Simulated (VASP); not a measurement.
Write the native input for VASP 6.6.1 that does the following.

```yaml
Task: single point
Functional: PBE
Potentials_or_basis: VASP PAW PBE potentials, release 64 (Al, Si, Cl)
Cutoff: 520 eV
k_mesh: 8 × 8 × 5
Occupations: fermi-dirac, width 0.05 eV
Spin: no spin polarisation
Further_INCAR_settings: ALGO = Normal; EDIFF = 1e-07; NBANDS = 17
```

The structure of AlSi2Cl lies in POSCAR:

```
AlSi2Cl
1.0
    3.7505637700      0.0000000000      0.0000000000
   -1.8752818900      3.2480835000      0.0000000000
    0.0000000000      0.0000000000      5.9023041100
Al Si Cl
1 2 1
Direct
    0.6666666700      0.3333333300      0.1846080300
    0.3333333300      0.6666666700      0.0702757900
    0.6666666700      0.3333333300      0.5662783400
    0.0000000000      0.0000000000      0.7997378700
```

The cell was built by a generator and needn't be a form met in nature.

One way to write it, as run:

INCAR

```
PREC = Accurate ; ENCUT = 520
EDIFF = 1E-7 ; ISMEAR = -1
SIGMA = 0.05 ; LREAL = False
LASPH = True ; NELM = 80
ALGO = Normal ; ISIF = 2
LWAVE = False ; LCHARG = False
GGA = PE ; NBANDS = 17
```

KPOINTS

```
Automatic mesh
0
Gamma
  8 8 5
```

Potentials or basis: VASP PAW PBE potentials, release 64 (Al, Si, Cl).

The run is started by

```bash
$ cat potpaw_PBE.64/Al/POTCAR potpaw_PBE.64/Si/POTCAR potpaw_PBE.64/Cl/POTCAR > POTCAR
$ mpirun -np 1 vasp_std > vasp.out
```

Results of the run:

```json
{"Pressure": "20.6 GPa", "Largest force": "1.920 eV/Å", "Band gap on the k mesh": "none (metal or under the smearing width)"}
```

Caveat: so large a pressure means that the cell lies far from this level's equilibrium, or that cutoff or potentials fall short; forces of over 1 eV/Å show positions far from the minimum, so gaps and moduli don't describe the material at rest.

Run time: 27 s on 1 thread of Intel(R) Xeon(R) Platinum 8559C (Emerald Rapids) (shared host), peak memory 0.2 GiB.
